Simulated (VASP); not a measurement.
# YC2 (P6_3/mmc) in VASP: a series of runs, part 2 of 2

VASP 6.6.1. Earlier steps stand in the parts before.

## (3) Relaxation of cell and atoms, PBEsol, target pressure 120 GPa, at which the enthalpy is minimised

INCAR

```
  PREC = Accurate
  ENCUT = 600
  EDIFF = 1E-7
  ISMEAR = -1
  SIGMA = 0.1
  LREAL = False
  LASPH = True
  NELM = 100
  ALGO = Normal
  ISIF = 3
  LWAVE = False
  LCHARG = False
  GGA = PS
  IBRION = 2
  NSW = 80
  EDIFFG = -0.002
  PSTRESS = 1200.0
```

KPOINTS

```
regular mesh
0
Gamma
  12 12 8
```

POSCAR

```
YC2
1.0
    3.5946249470      0.0000000000      0.0000000000
   -1.7973124735      3.1130365211      0.0000000000
    0.0000000000      0.0000000000      4.4327481455
Y C
2 4
Direct
    0.3333333333      0.6666666667      0.7500000000
    0.6666666667      0.3333333333      0.2500000000
    0.0000000000      0.0000000000      0.0000000000
    0.0000000000      0.0000000000      0.5000000000
    0.3333333333      0.6666666667      0.2500000000
    0.6666666667      0.3333333333      0.7500000000
```

Potentials or basis: VASP PAW PBE potentials, release 64 (Y_sv, C).

Command:

```
cat potpaw_PBE.64/Y_sv/POTCAR potpaw_PBE.64/C/POTCAR > POTCAR
mpirun -np 1 vasp_std > vasp.out
```

OUTCAR:

```text
PREC = Accurate
   ENCUT = 600
   EDIFF = 1E-7
   ISMEAR = -1
   LREAL = False
   LASPH = True
   NELM = 100
   ISIF = 3
   GGA = PS
   IBRION = 2
   NSW = 80
   EDIFFG = -0.002
   PSTRESS = 1200.0

 ion  position               nearest neighbor table
   1  0.333  0.667  0.750-   6 2.08   6 2.08   6 2.08   5 2.22   5 2.22   3 2.35   4 2.35   4 2.35
                             3 2.35   4 2.35   3 2.35   2 3.04   2 3.04   2 3.04   2 3.04   2 3.04
   2  0.667  0.333  0.250-   5 2.08   5 2.08   5 2.08   6 2.22   6 2.22   3 2.35   4 2.35   3 2.35
                             4 2.35   3 2.35   4 2.35   1 3.04   1 3.04   1 3.04   1 3.04   1 3.04
   3  0.000  0.000  0.000-   1 2.35   2 2.35   1 2.35   2 2.35   2 2.35   1 2.35
   4  0.000  0.000  0.500-   1 2.35   2 2.35   1 2.35   2 2.35   2 2.35   1 2.35
   5  0.333  0.667  0.250-   2 2.08   2 2.08   2 2.08   1 2.22   1 2.22
   6  0.667  0.333  0.750-   1 2.08   1 2.08   1 2.08   2 2.22   2 2.22

  LATTYP: Found a hexagonal cell.
 ALAT       =     3.5946249470
 C/A-ratio  =     1.2331601240

  Lattice vectors:

 A1 = (   3.5946249470,   0.0000000000,   0.0000000000)
 A2 = (  -1.7973124735,   3.1130365211,   0.0000000000)
 A3 = (   0.0000000000,   0.0000000000,   4.4327481455)

Analysis of symmetry for initial positions (statically):
=====================================================================
 Subroutine PRICEL returns:
 Original cell was already a primitive cell.

 Routine SETGRP: Setting up the symmetry group for a
 hexagonal supercell.

 Subroutine GETGRP returns: Found 24 space group operations
 (whereof 12 operations were pure point group operations)
 out of a pool of 24 trial point group operations.

The static configuration has the point symmetry D_3d.
 The point group associated with its full space group is D_6h.

Analysis of symmetry for dynamics (positions and initial velocities):
=====================================================================
 Subroutine PRICEL returns:
 Original cell was already a primitive cell.
[... 142 lines left out ...]
   GGA     = PS    functional components
   LHFCALC =     F    Hartree Fock is set to
   AEXX    =    0.0000 exact exchange contribution
   IVDW    =     0    specifies the selected vdW correction
   LEPSILON=     F    determine dielectric tensor
   LRPA    =     F    only Hartree local field effects (RPA)
 conjugate gradient relaxation of ions
 non-spin polarized calculation
  energy-cutoff  :      600.00
  volume of cell :       49.60
 maximum number of plane-waves:      1680
 NGX is ok and might be reduce to    30
   NGX = 15   NGY = 15   NGZ = 17

--------------------------------------- Ionic step        1  -------------------------------------------

 number of electron      38.0000000 magnetization

 Free energy of the ion-electron system (eV)
  ---------------------------------------------------
  ext. energy  EPLUGINS =         0.00000000
  ---------------------------------------------------
  free energy    TOTEN  =       -36.79322901 eV

  energy without entropy =      -36.66549957  energy(sigma->0) =      -36.72936429

------------------------ aborting loop because EDIFF is reached ----------------------------------------

  FORCE on cell =-STRESS in cart. coord.  units (eV):
  Direction    XX          YY          ZZ          XY          YZ          ZX
  --------------------------------------------------------------------------------------
  -------------------------------------------------------------------------------------
  Total       36.9939514     36.9939514     36.6711569      0.0000000      0.0000000      0.0000000
  in kB     1194.8969374   1194.8969374   1184.4707401      0.0000000      0.0000000      0.0000000
  external PRESSURE =      -8.5784617 kB  Pullay stress =    1200.0000000 kB
[... 155 lines left out ...]
--------------------------------------- Ionic step        5  -------------------------------------------

 number of electron      38.0000000 magnetization

 Free energy of the ion-electron system (eV)
  ---------------------------------------------------
  ext. energy  EPLUGINS =         0.00000000
  ---------------------------------------------------
  free energy    TOTEN  =       -36.73430442 eV

  energy without entropy =      -36.60588695  energy(sigma->0) =      -36.67009569

 E-fermi :   8.6268     XC(G=0): -13.8210

 val. band max:        8.6161222137   @ k =   0.2500   0.2500   0.3750
 cond. band min:       8.6279753984   @ k =   0.2500   0.1667   0.3750
 fundamental gap:      0.0118531847
 Fermi energy:         8.6267893466

 k-point     1 :       0.0000    0.0000    0.0000
  band No.  band energies     occupation
      1     -31.7777      2.00000
      2     -31.1042      2.00000
      3     -13.6391      2.00000
      4     -12.3093      2.00000
      5     -12.3093      2.00000
      6     -11.5991      2.00000
[... 613 lines left out ...]
     22      10.3143      0.00000
     23      11.0035      0.00000

 [... further k-points ...]

------------------------ aborting loop because EDIFF is reached ----------------------------------------

  FORCE on cell =-STRESS in cart. coord.  units (eV):
  Direction    XX          YY          ZZ          XY          YZ          ZX
  --------------------------------------------------------------------------------------
  -------------------------------------------------------------------------------------
  Total       37.0926508     37.0926507     37.0920186     -0.0000000     -0.0000000      0.0000000
  in kB     1200.0013944   1200.0013943   1199.9809445     -0.0000000     -0.0000000      0.0000000
  external PRESSURE =      -0.0054223 kB  Pullay stress =    1200.0000000 kB
[... 25 lines left out ...]
  energy  without entropy=      -36.6058869528  energy(sigma->0) =      -36.67009569

  enthalpy is  TOTEN    =         0.3583032312 eV   P V=       37.0926076514

 reached required accuracy - stopping structural energy minimisation
```

It took 7.5 min on 1 thread of Intel Xeon Platinum 8559C (Emerald Rapids), shared host; peak memory 0.3 GiB.

What came out:

| Quantity | Value |
| --- | --- |
| Free energy | -36.7343 eV |
| Relaxed volume | 8.25 Å³/atom |
| Relaxed cell | a = 3.595 Å, b = 3.595 Å, c = 4.425 Å, α = 90.00°, β = 90.00°, γ = 120.00° |
| Space group after relaxing (to 0.1 Å) | P6_3/mmc (No. 194) |
| Energy change on relaxing (the run minimises the enthalpy) | +9.8 meV/atom |
| Ionic steps | 5 |
| Pressure after relaxing | 120.0 GPa |
| Band gap on the k mesh | zero (bands 19 and 20 overlap by 3.06 eV) |

The path:
| step | energy change (eV) | largest force (eV/Å) | pressure (GPa) | volume (Å³) |
| --- | --- | --- | --- | --- |
| 1 | 0.0000 | 0.0000 | 119.14 | 49.60 |
| 2 | 0.2391 | 0.0000 | 122.55 | 49.29 |
| 3 | 0.0709 | 0.0000 | 120.16 | 49.51 |
| 4 | 0.0543 | 0.0000 | 119.93 | 49.53 |
| 5 | 0.0589 | 0.0000 | 120.00 | 49.52 |

Final structure:
```xyz
6
Lattice="3.5949 0.0000 0.0000 -1.7974 3.1133 0.0000 0.0000 0.0000 4.4250" Properties=species:S:1:pos:R:3 pbc="T T T"
Y     0.0000    2.0755    3.3187
Y     1.7975    1.0378    1.1062
C     0.0000    0.0000    4.4250
C     0.0000    0.0000    2.2125
C     0.0000    2.0755    1.1062
C     1.7975    1.0378    3.3187
```

Caveat: the cell is relaxed towards a set pressure, so the run minimises the enthalpy, not the energy; the PAW data sets were made with another functional, which shifts forces and pressure a little.

## (4) Single point, PBEsol

INCAR

```
PREC = Accurate ; ENCUT = 520
EDIFF = 1E-7 ; ISMEAR = -1
SIGMA = 0.1 ; LREAL = False
LASPH = True ; NELM = 100
ALGO = Normal ; ISIF = 2
LWAVE = False ; LCHARG = False
GGA = PS ; NBANDS = 28
```

KPOINTS is that of step 3.

Edit POSCAR of step 3 so:

```diff
@@ -2,5 +2,5 @@
 1.0
-    3.5946249470      0.0000000000      0.0000000000
-   -1.7973124735      3.1130365211      0.0000000000
-    0.0000000000      0.0000000000      4.4327481455
+    3.5964336273      0.0000000000      0.0000000000
+   -1.7982168136      3.1146028842      0.0000000000
+    0.0000000000      0.0000000000      4.4278757776
 Y C
```

Command:

```
cat potpaw_PBE.64/Y_sv/POTCAR potpaw_PBE.64/C/POTCAR > POTCAR
mpirun -np 1 vasp_std > vasp.out
```

It took 90 s on 1 thread of Intel Xeon Platinum 8559C (Emerald Rapids), shared host; peak memory 0.27 GiB.

The run converged. Its results:

- Free energy: -36.7873 eV
- Pressure: 119.3 GPa
- Band gap on the k mesh: zero (bands 19 and 20 overlap by 3.06 eV)

Stress tensor (GPa, compression positive):
```
119.40   0.00   0.00
  0.00 119.40   0.00
  0.00   0.00 119.23
```

Levels at points of the mesh, in eV from the Fermi level:
```csv
k point,band 15,band 16,band 17,band 18,band 19,band 20,band 21,band 22,band 23,band 24
"(0.00, 0.00, 0.00)",-3.49,-3.49,-3.32,-1.70,-1.70,-0.31,1.43,1.43,1.68,3.94
"(0.50, 0.00, 0.00)",-2.85,-2.85,-1.49,-1.14,-0.41,-0.10,0.30,2.42,3.43,4.88
"(0.00, 0.00, 0.50)",-6.19,-6.19,-3.03,-3.03,2.02,2.02,2.30,2.30,2.30,2.30
"(0.50, 0.00, 0.50)",-3.46,-3.46,-1.66,-1.66,0.10,0.10,0.27,0.27,2.67,2.67
```

Caveat: the cell stands under pressure; the PAW data sets were made with another functional, which shifts forces and pressure a little.
